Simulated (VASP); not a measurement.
Computed with PBEsol GGA, VASP's PBE PAW potentials (set 64) (plane waves; VASP).

VASP input:

KPOINTS:
```
Automatic mesh
0
Gamma
5 7 7
0 0 0
```

INCAR:
```
SYSTEM = HgTe
PREC = Accurate
ENCUT = 500
EDIFF = 1E-6
NELM = 100
ALGO = Normal
LREAL = .FALSE.
LASPH = .TRUE.
ISMEAR = 1
SIGMA = 0.1
GGA = PS
LMAXMIX = 6
LWAVE = .FALSE.
LCHARG = .FALSE.
IBRION = 2
ISIF = 3
NSW = 30
EDIFFG = -0.01
LATTICE_CONSTRAINTS = .FALSE. .FALSE. .TRUE.
```

File POSCAR:
```
HgTe
1
    6.4370147343     0.0000000000     0.0000000000
    0.0000000000     4.6102888539     0.0000000000
    0.0000000000     0.0000000000     4.6287300093
Hg Te
2 2
Direct
  1.0000000000   1.0000000000   0.0000000000
  0.5000000000   0.5000000000   0.5000000000
  0.2500000000   0.0000000000   0.5000000000
  0.7500000000   0.5000000000   1.0000000000
```

POTCAR, in this order: Hg Te (PBE.64 set). Program: vasp_std.

The resulting files:

### OSZICAR
```
       N       E                     dE             d eps       ncg     rms          rms(c)
DAV:   1     0.233445614097E+03    0.23345E+03   -0.15664E+04  2112   0.138E+03
DAV:   2     0.343978365874E+01   -0.23001E+03   -0.22397E+03  2330   0.313E+02
DAV:   3    -0.903984594264E+01   -0.12480E+02   -0.12424E+02  2484   0.725E+01
DAV:   4    -0.921365931357E+01   -0.17381E+00   -0.17368E+00  2676   0.794E+00
DAV:   5    -0.921528673822E+01   -0.16274E-02   -0.16273E-02  2532   0.803E-01    0.108E+01
DAV:   6    -0.876718710838E+01    0.44810E+00   -0.12478E+00  2280   0.131E+01    0.835E+00
DAV:   7    -0.875622286705E+01    0.10964E-01   -0.40382E-01  2250   0.381E+00    0.293E+00
DAV:   8    -0.874973317567E+01    0.64897E-02   -0.50561E-02  2262   0.241E+00    0.905E-01
DAV:   9    -0.874967577135E+01    0.57404E-04   -0.44768E-03  2388   0.714E-01    0.289E-01
DAV:  10    -0.874957441887E+01    0.10135E-03   -0.54394E-04  2438   0.230E-01    0.526E-02
DAV:  11    -0.874958600316E+01   -0.11584E-04   -0.23554E-04  2216   0.132E-01    0.521E-02
DAV:  12    -0.874958118059E+01    0.48226E-05   -0.20367E-05  2370   0.444E-02    0.385E-02
DAV:  13    -0.874957918261E+01    0.19980E-05   -0.16796E-05  2298   0.292E-02    0.216E-02
DAV:  14    -0.874957959190E+01   -0.40929E-06   -0.19291E-06  1808   0.957E-03
   1 F= -.87495796E+01 E0= -.87495570E+01  d E =-.874958E+01
       N       E                     dE             d eps       ncg     rms          rms(c)
DAV:   1    -0.874998935145E+01   -0.41017E-03   -0.24710E-02  2184   0.111E+00    0.120E-01
DAV:   2    -0.874974162110E+01    0.24773E-03   -0.70463E-04  2478   0.296E-01    0.449E-02
DAV:   3    -0.874970192016E+01    0.39701E-04   -0.96389E-05  2274   0.721E-02    0.393E-02
DAV:   4    -0.874969125752E+01    0.10663E-04   -0.16843E-05  2424   0.308E-02    0.694E-03
DAV:   5    -0.874968973496E+01    0.15226E-05   -0.52863E-06  2178   0.229E-02    0.645E-03
DAV:   6    -0.874968972092E+01    0.14042E-07   -0.43160E-07  1146   0.619E-03
   2 F= -.87496897E+01 E0= -.87496681E+01  d E =-.110129E-03
       N       E                     dE             d eps       ncg     rms          rms(c)
DAV:   1    -0.875159362191E+01   -0.19039E-02   -0.14995E-01  2160   0.273E+00    0.298E-01
DAV:   2    -0.875009404749E+01    0.14996E-02   -0.42445E-03  2478   0.726E-01    0.109E-01
DAV:   3    -0.874985390473E+01    0.24014E-03   -0.58064E-04  2250   0.177E-01    0.967E-02
DAV:   4    -0.874979341453E+01    0.60490E-04   -0.10320E-04  2412   0.756E-02    0.168E-02
DAV:   5    -0.874978594832E+01    0.74662E-05   -0.31169E-05  2340   0.556E-02    0.158E-02
DAV:   6    -0.874978604603E+01   -0.97705E-07   -0.26038E-06  1700   0.150E-02
   3 F= -.87497860E+01 E0= -.87497665E+01  d E =-.206454E-03
       N       E                     dE             d eps       ncg     rms          rms(c)
DAV:   1    -0.874987795428E+01   -0.92006E-04   -0.38751E-02  2118   0.121E+00    0.921E-02
DAV:   2    -0.874983560317E+01    0.42351E-04   -0.49193E-04  2400   0.188E-01    0.249E-02
DAV:   3    -0.874982536030E+01    0.10243E-04   -0.27506E-05  2304   0.409E-02    0.196E-02
DAV:   4    -0.874982341921E+01    0.19411E-05   -0.47989E-06  2080   0.147E-02    0.411E-03
DAV:   5    -0.874982354431E+01   -0.12510E-06   -0.71834E-07  1140   0.759E-03
   4 F= -.87498235E+01 E0= -.87498031E+01  d E =-.374983E-04
```

### OUTCAR
```
------------------------ aborting loop because EDIFF is reached ----------------------------------------
  FORCE on cell =-STRESS in cart. coord.  units (eV):
  Direction    XX          YY          ZZ          XY          YZ          ZX
  --------------------------------------------------------------------------------------
  Total        0.2761425      0.2106910     -0.0048771      0.0000000      0.0000000      0.0000000
  in kB        3.2134101      2.4517645     -0.0567533      0.0000000      0.0000000      0.0000000
  external PRESSURE =       1.8694738 kB  Pullay stress =       0.0000000 kB
  volume of cell :      137.68
      direct lattice vectors                 reciprocal lattice vectors
     6.437014734  0.000000000  0.000000000     0.155351516  0.000000000  0.000000000
     0.000000000  4.610288854  0.000000000     0.000000000  0.216906149  0.000000000
     0.000000000  0.000000000  4.639434832     0.000000000  0.000000000  0.215543495
 POSITION                                       TOTAL-FORCE (eV/Angst)
 -----------------------------------------------------------------------------------
      0.00474      4.61029      0.00000        -0.001712      0.000000      0.000000
      3.22324      2.30514      2.31972        -0.001712      0.000000      0.000000
      1.60452      4.61029      2.31972         0.001712     -0.000000      0.000000
      4.82302      2.30514      4.63943         0.001712     -0.000000      0.000000
 -----------------------------------------------------------------------------------
    total drift:                               -0.000472      0.000000      0.000000
  FREE ENERGIE OF THE ION-ELECTRON SYSTEM (eV)
  ---------------------------------------------------
  free  energy   TOTEN  =        -8.7498235443 eV

  energy  without entropy=       -8.7497621857  energy(sigma->0) =       -8.74980309

 reached required accuracy - stopping structural energy minimisation
```
(Selected blocks of OUTCAR.)

**CONTCAR**
```
HgTe
   1.00000000000000
     6.4370147342999999    0.0000000000000000    0.0000000000000000
     0.0000000000000000    4.6102888539000002    0.0000000000000000
     0.0000000000000000    0.0000000000000000    4.6394348324825181
  Hg              Te
     2     2
Direct
     0.0007358773450827    1.0000000000000000    0.0000000000000000
     0.5007358773450827    0.5000000000000000    0.5000000000000000
     0.2492641226549173    1.0000000000000000    0.5000000000000000
     0.7492641226549173    0.5000000000000000    1.0000000000000000
```

File OUTCAR:
```
 val. band max:        2.7454854281   @ k =   0.0000   0.0000   0.0000

 cond. band min:       2.7828676243   @ k =   0.0000   0.0000   0.0000


 Fermi energy:         2.7655229612

 k-point     1 :       0.0000    0.0000    0.0000
  band No.  band energies     occupation
      1      -9.1356      2.00000
      2      -8.3821      2.00000
      3      -4.4870      2.00000
      4      -4.4813      2.00000
      5      -4.4812      2.00000
      6      -4.3130      2.00000
      7      -4.1549      2.00000
      8      -4.1542      2.00000
      9      -3.9766      2.00000
     10      -3.9656      2.00000
     11      -3.9119      2.00000
     12      -3.5264      2.00000
     13      -2.5648      2.00000
     14       0.4686      2.00000
     15       0.5219      2.00000
     16       1.8976      2.00000
     17       2.7179      1.71332
     18       2.7455      1.33171
     19       2.7829      0.71127
     20       4.5196     -0.00000
     21       5.1410      0.00000
     22       6.9407      0.00000

 k-point     2 :       0.2000    0.0000    0.0000
  band No.  band energies     occupation
      1      -9.0700      2.00000
      2      -8.4606      2.00000
      3      -4.4756      2.00000
      4      -4.4606      2.00000
      5      -4.4553      2.00000
      6      -4.3228      2.00000
      7      -4.1928      2.00000
      8      -4.1926      2.00000
      9      -3.9752      2.00000
     10      -3.9704      2.00000
     11      -3.9181      2.00000
     12      -3.7639      2.00000
     13      -2.0671      2.00000
     14       0.6375      2.00000
     15       0.6893      2.00000
     16       1.0653      2.00000
     17       2.4124      2.00001
     18       2.4455      2.00006
     19       3.5945     -0.00000
     20       4.5327     -0.00000
     21       5.3062      0.00000
     22       6.4263      0.00000

 k-point     3 :       0.4000    0.0000    0.0000
  band No.  band energies     occupation
      1      -8.8923      2.00000
...
```

Unless said otherwise, spin-orbit coupling is left out, though it shifts the bands of the heavy elements here.

The compound is HgTe in the zinc blende structure. This is a bulk cell without surfaces, strained as a (110) film would be: -1 % along the first axis and +0 % along the second, with the third relaxed. The strains are counted from a cell that is itself slightly off cubic, and the k-mesh doesn't keep cubic symmetry, so small differences between the axes aren't all due to the strain. The band edges printed at Γ lie between partly filled levels on this mesh and don't show a true band gap. Symmetry was kept, so distortions that lower it aren't found.
